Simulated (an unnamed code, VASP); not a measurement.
# Cross-check of Ta2CF2 between VASP and the unnamed code, part 2 of 2

Aim: how closely do two programs agree when they are given the same cell, functional and k mesh? The cell is taken from a series of runs on this material, whose earlier steps may have relaxed, scaled, displaced or heated it; both programs get it as it stands.

VASP 6.6.1 and the unnamed code.

So far: The structure; the unnamed code: zone-centre phonons, PBE; VASP: zone-centre phonons, PBE.

## 3. VASP: zone-centre phonons, PBE (continued)

Level of this step: PBE; plane waves and PAW (C, Ta_pv, F) (VASP).

Numbers of over 12 decimals in the logs are rounded to 6 here.

From OUTCAR (step 3):

```text
ion  position               nearest neighbor table
   1  0.000  0.000  0.301-   3 2.15   2 2.15   3 2.15   2 2.15   3 2.15   2 2.15
   2  0.333  0.667  0.334-   1 2.15   1 2.15   1 2.15   4 2.32   4 2.32   4 2.32   3 2.86   3 2.86
                             3 2.86
   3  0.667  0.333  0.268-   1 2.15   1 2.15   1 2.15   5 2.32   5 2.32   5 2.32   2 2.86   2 2.86
                             2 2.86
   4  0.667  0.333  0.376-   2 2.32   2 2.32   2 2.32
   5  0.333  0.667  0.226-   3 2.32   3 2.32   3 2.32

  LATTYP: Found a hexagonal cell.
 ALAT       =     3.2057835833
 C/A-ratio  =    10.3562823682

 Subroutine GETGRP returns: Found 12 space group operations
 (whereof  6 operations were pure point group operations)

The static configuration has the point symmetry C_3v.
 The point group associated with its full space group is D_3d.

 Found     19 irreducible k-points:

   k-points           NKPTS =     19   k-points in BZ     NKDIM =     19   number of bands    NBANDS=     26

   dimension x,y,z NGX =    28 NGY =   28 NGZ =  270
   dimension x,y,z NGXF=    56 NGYF=   56 NGZF=  540

   ENCUT  =  600.0 eV  44.10 Ry    6.64 a.u.   6.40  6.40 66.31*2*pi/ulx,y,z

   NELECT =      40.0000    total number of electrons

 k-points in reciprocal lattice and weights: Automatic mesh
   0.00000000  0.00000000  0.00000000       0.007
   0.08333333  0.00000000  0.00000000       0.042
   0.16666667 -0.00000000  0.00000000       0.042
   0.25000000  0.00000000  0.00000000       0.042
   0.33333333  0.00000000  0.00000000       0.042
   0.41666667 -0.00000000  0.00000000       0.042
   0.50000000  0.00000000  0.00000000       0.021
   0.08333333  0.08333333  0.00000000       0.042
   0.16666667  0.08333333  0.00000000       0.083
[...]
0.33333333  0.25000000  0.00000000       0.083
   0.33333333  0.33333333  0.00000000       0.014

 average (electrostatic) potential at core
       1 -57.5583       2 -45.8915       3 -45.8915       4 -84.0497       5 -84.0497

  Total        0.1210846      0.1210846      0.0485144     -0.0000000      0.0000000     -0.0000000
  in kB        0.6565417      0.6565417      0.2630535     -0.0000000      0.0000000     -0.0000000
  external PRESSURE =       0.5253790 kB  Pullay stress =       0.0000000 kB

  energy-cutoff  :      600.00
  volume of cell :      295.49
      direct lattice vectors                 reciprocal lattice vectors
     3.205783583  0.000000000  0.000000000     0.311936216  0.180096458  0.000000000
    -1.602891792  2.776290022  0.000000000     0.000000000  0.360192916  0.000000000
     0.000000000  0.000000000 33.200000000     0.000000000  0.000000000  0.030120482

 POSITION                                       TOTAL-FORCE (eV/Angst)
 -----------------------------------------------------------------------------------
      0.00000      0.00000     10.00000        -0.000000     -0.000000      0.000000
     -0.00000      1.85086     11.08858        -0.000000      0.000000      0.021662
      1.60289      0.92543      8.91142        -0.000000      0.000000     -0.021662
      1.60289      0.92543     12.48925         0.000000     -0.000000      0.025962
     -0.00000      1.85086      7.51075         0.000000      0.000000     -0.025962
 -----------------------------------------------------------------------------------
    total drift:                                0.000000     -0.000000     -0.000125

 Eigenvectors and eigenvalues of the dynamical matrix
 ----------------------------------------------------

   1 f  =   22.904367 THz   143.912381 2PiTHz  764.007437 cm-1    94.724807 meV
             X         Y         Z           dx          dy          dz
      0.000000  0.000000 10.000000    -0.504062    0.846441    0.000000
     -0.000000  1.850860 11.088585     0.060736   -0.101990   -0.000000
      1.602892  0.925430  8.911415     0.060736   -0.101990   -0.000000
      1.602892  0.925430 12.489249     0.012932   -0.021715    0.000000
     -0.000000  1.850860  7.510751     0.012932   -0.021715    0.000000

   2 f  =   22.904367 THz   143.912381 2PiTHz  764.007437 cm-1    94.724807 meV
             X         Y         Z           dx          dy          dz
      0.000000  0.000000 10.000000     0.846441    0.504062    0.000000
     -0.000000  1.850860 11.088585    -0.101990   -0.060736    0.000000
      1.602892  0.925430  8.911415    -0.101990   -0.060736    0.000000
      1.602892  0.925430 12.489249    -0.021715   -0.012932    0.000000
     -0.000000  1.850860  7.510751    -0.021715   -0.012932   -0.000000

   3 f  =   16.984781 THz   106.718527 2PiTHz  566.551313 cm-1    70.243379 meV
             X         Y         Z           dx          dy          dz
      0.000000  0.000000 10.000000    -0.000000    0.000000   -0.983295
     -0.000000  1.850860 11.088585     0.000000   -0.000000    0.100600
      1.602892  0.925430  8.911415     0.000000   -0.000000    0.100600
      1.602892  0.925430 12.489249     0.000000   -0.000000    0.080284
     -0.000000  1.850860  7.510751    -0.000000    0.000000    0.080284

   4 f  =   12.310905 THz    77.351698 2PiTHz  410.647594 cm-1    50.913790 meV
             X         Y         Z           dx          dy          dz
      0.000000  0.000000 10.000000    -0.000000   -0.000000    0.000000
     -0.000000  1.850860 11.088585     0.000000    0.000000   -0.317286
      1.602892  0.925430  8.911415     0.000000   -0.000000    0.317286
      1.602892  0.925430 12.489249     0.000000   -0.000000    0.631925
     -0.000000  1.850860  7.510751    -0.000000    0.000000   -0.631925

   5 f  =   11.772422 THz    73.968310 2PiTHz  392.685736 cm-1    48.686804 meV
             X         Y         Z           dx          dy          dz
      0.000000  0.000000 10.000000    -0.000000   -0.000000    0.063147
     -0.000000  1.850860 11.088585     0.000000    0.000000   -0.225145
      1.602892  0.925430  8.911415     0.000000    0.000000   -0.225145
      1.602892  0.925430 12.489249     0.000000   -0.000000    0.668817
     -0.000000  1.850860  7.510751    -0.000000    0.000000    0.668817

   6 f  =    6.162269 THz    38.718681 2PiTHz  205.551183 cm-1    25.485087 meV
             X         Y         Z           dx          dy          dz
      0.000000  0.000000 10.000000    -0.000000   -0.000000    0.000000
     -0.000000  1.850860 11.088585    -0.000000   -0.000000   -0.631925
      1.602892  0.925430  8.911415     0.000000   -0.000000    0.631925
      1.602892  0.925430 12.489249     0.000000    0.000000   -0.317286
     -0.000000  1.850860  7.510751    -0.000000    0.000000    0.317286

   7 f  =    5.780235 THz    36.318288 2PiTHz  192.807889 cm-1    23.905121 meV
             X         Y         Z           dx          dy          dz
      0.000000  0.000000 10.000000    -0.000000   -0.000000   -0.000000
     -0.000000  1.850860 11.088585     0.097216   -0.163243   -0.000000
      1.602892  0.925430  8.911415    -0.097216    0.163243    0.000000
      1.602892  0.925430 12.489249    -0.348499    0.585191   -0.000000
     -0.000000  1.850860  7.510751     0.348499   -0.585191    0.000000

   8 f  =    5.780235 THz    36.318288 2PiTHz  192.807889 cm-1    23.905121 meV
             X         Y         Z           dx          dy          dz
      0.000000  0.000000 10.000000    -0.000000    0.000000    0.000000
     -0.000000  1.850860 11.088585     0.163243    0.097216    0.000000
      1.602892  0.925430  8.911415    -0.163243   -0.097216   -0.000000
      1.602892  0.925430 12.489249    -0.585191   -0.348499    0.000000
     -0.000000  1.850860  7.510751     0.585191    0.348499   -0.000000

   9 f  =    5.270742 THz    33.117048 2PiTHz  175.813023 cm-1    21.798027 meV
             X         Y         Z           dx          dy          dz
      0.000000  0.000000 10.000000    -0.009140    0.015350   -0.000000
     -0.000000  1.850860 11.088585    -0.111215    0.186765   -0.000000
      1.602892  0.925430  8.911415    -0.111215    0.186765    0.000000
      1.602892  0.925430 12.489249     0.344203   -0.578027   -0.000000
     -0.000000  1.850860  7.510751     0.344203   -0.578027    0.000000

  10 f  =    5.270742 THz    33.117048 2PiTHz  175.813023 cm-1    21.798027 meV
             X         Y         Z           dx          dy          dz
      0.000000  0.000000 10.000000     0.015350    0.009140   -0.000000
     -0.000000  1.850860 11.088585     0.186765    0.111215   -0.000000
      1.602892  0.925430  8.911415     0.186765    0.111215    0.000000
      1.602892  0.925430 12.489249    -0.578027   -0.344203   -0.000000
     -0.000000  1.850860  7.510751    -0.578027   -0.344203    0.000000

  11 f  =    4.366917 THz    27.438148 2PiTHz  145.664669 cm-1    18.060109 meV
             X         Y         Z           dx          dy          dz
      0.000000  0.000000 10.000000     0.000000   -0.000000   -0.000000
     -0.000000  1.850860 11.088585    -0.348494    0.585195   -0.000000
      1.602892  0.925430  8.911415     0.348494   -0.585195   -0.000000
      1.602892  0.925430 12.489249    -0.097215    0.163244   -0.000000
     -0.000000  1.850860  7.510751     0.097215   -0.163244   -0.000000

  12 f  =    4.366917 THz    27.438148 2PiTHz  145.664669 cm-1    18.060109 meV
             X         Y         Z           dx          dy          dz
      0.000000  0.000000 10.000000     0.000000   -0.000000    0.000000
     -0.000000  1.850860 11.088585    -0.585195   -0.348494    0.000000
      1.602892  0.925430  8.911415     0.585195    0.348494    0.000000
      1.602892  0.925430 12.489249    -0.163244   -0.097215    0.000000
     -0.000000  1.850860  7.510751     0.163244    0.097215    0.000000

  13 f/i=    0.004798 THz     0.030145 2PiTHz    0.160036 cm-1     0.019842 meV
             X         Y         Z           dx          dy          dz
      0.000000  0.000000 10.000000     0.000000    0.000000   -0.170717
     -0.000000  1.850860 11.088585     0.000000    0.000000   -0.662714
      1.602892  0.925430  8.911415     0.000000    0.000000   -0.662714
      1.602892  0.925430 12.489249     0.000000    0.000000   -0.215031
     -0.000000  1.850860  7.510751     0.000000    0.000000   -0.215031

  14 f/i=    0.011783 THz     0.074037 2PiTHz    0.393050 cm-1     0.048732 meV
             X         Y         Z           dx          dy          dz
      0.000000  0.000000 10.000000    -0.170665    0.003675   -0.000000
     -0.000000  1.850860 11.088585    -0.662160    0.014259   -0.000000
      1.602892  0.925430  8.911415    -0.662160    0.014259   -0.000000
      1.602892  0.925430 12.489249    -0.216215    0.004656   -0.000000
     -0.000000  1.850860  7.510751    -0.216215    0.004656   -0.000000

  15 f/i=    0.011783 THz     0.074037 2PiTHz    0.393050 cm-1     0.048732 meV
             X         Y         Z           dx          dy          dz
      0.000000  0.000000 10.000000     0.003675    0.170665    0.000000
     -0.000000  1.850860 11.088585     0.014259    0.662160    0.000000
      1.602892  0.925430  8.911415     0.014259    0.662160    0.000000
      1.602892  0.925430 12.489249     0.004656    0.216215    0.000000
     -0.000000  1.850860  7.510751     0.004656    0.216215    0.000000

 ELASTIC MODULI CONTR FROM IONIC RELAXATION (kBar)
 Direction    XX          YY          ZZ          XY          YZ          ZX
 --------------------------------------------------------------------------------
 XX        -223.9770   -132.5710   -331.1172      0.0000    115.3740     -0.0000
 YY        -132.5710   -223.9770   -331.1172      0.0000   -115.3740      0.0000
 ZZ        -331.1172   -331.1172   -615.4175      0.0000      0.0000     -0.0000
 XY           0.0000      0.0000      0.0000    -45.7030      0.0000    121.7927
 YZ         115.3740   -115.3740      0.0000      0.0000   -291.4681      0.0000
 ZX          -0.0000      0.0000     -0.0000    121.7927      0.0000   -324.6038
 --------------------------------------------------------------------------------
```

## 4. Comparison

Known differences besides the potentials themselves: the unnamed code cuts the interaction across the vacuum, VASP repeats the sheet without a dipole correction; the data sets hold 44 valence electrons in the unnamed code (on its PAW soft_1 files) and 40 in VASP; the cutoff is 420 eV in the unnamed code and 600 eV in VASP. Total energies have different zeros and are not compared.

Compared:

```
                    quantity  unnamed  VASP  difference
  optical mode 1 to 2 (cm⁻¹)   145.4  145.7     -0.17 %
  optical mode 3 to 4 (cm⁻¹)   171.8  175.8     -2.25 %
  optical mode 5 to 6 (cm⁻¹)   189.6  192.8     -1.68 %
       optical mode 7 (cm⁻¹)   205.4  205.6     -0.07 %
       optical mode 8 (cm⁻¹)   382.4  392.7     -2.62 %
       optical mode 9 (cm⁻¹)   410.7  410.6     +0.01 %
      optical mode 10 (cm⁻¹)   564.0  566.6     -0.45 %
optical mode 11 to 12 (cm⁻¹)   762.3  764.0     -0.22 %
```

Modes are paired by rising frequency, not by their patterns, so a pair may set unlike modes beside each other; they are those without the splitting of longitudinal modes. Where the cell holds vacuum, a pressure given here is an average over it and none of the material.

## 5. What came out

| Property | Result |
| --- | --- |
| r.m.s. difference of the optical zone-centre modes, each program's sorted by frequency (zone-centre phonons, PBE) | 3.8 cm⁻¹ |
| difference in optical mode 8 (zone-centre phonons, PBE) | -2.6 % |

In words: The r.m.s. difference of the optical zone-centre modes, each program's sorted by frequency is 3.8 cm⁻¹ (zone-centre phonons, PBE). The data sets hold unlike numbers of valence electrons (44 in the unnamed code and 40 in VASP), so part of the differences may come from the potentials. Among the rows given in per cent, the largest difference of the zone-centre phonons, PBE pair is in optical mode 8, -2.6 %. Such differences can come from data sets, numerical settings and the points named under the comparisons, not from the functional's error against experiment.

Run times and hardware (DFPT phonons, PBE, Ta2CF2, 5 atoms, k-mesh 12×12×1), on shared hosts:

| program | cutoff | hardware | wall time |
| --- | --- | --- | --- |
| VASP | 600 eV | 2 MPI ranks of AMD EPYC 7R43 (Zen 3) | not given |
| unnamed code | 420 eV | 4 threads of Arm Neoverse V1 | 2.4 min |

[Lines on the potential files, build, host, timing and source positions are cut from VASP's logs without a mark.]

[Logs are printed without paths, hosts, clocks, repeated set-up lines and the standing remarks that a program may print on its own settings, such as how far it seeks lower states.]

[Hosts, paths, dates, database ids (printed as entryN), source tags and the programs' standing remarks are cut or masked in the printed files.]

[VASP runs that did not converge can be left out without a line of their own.]
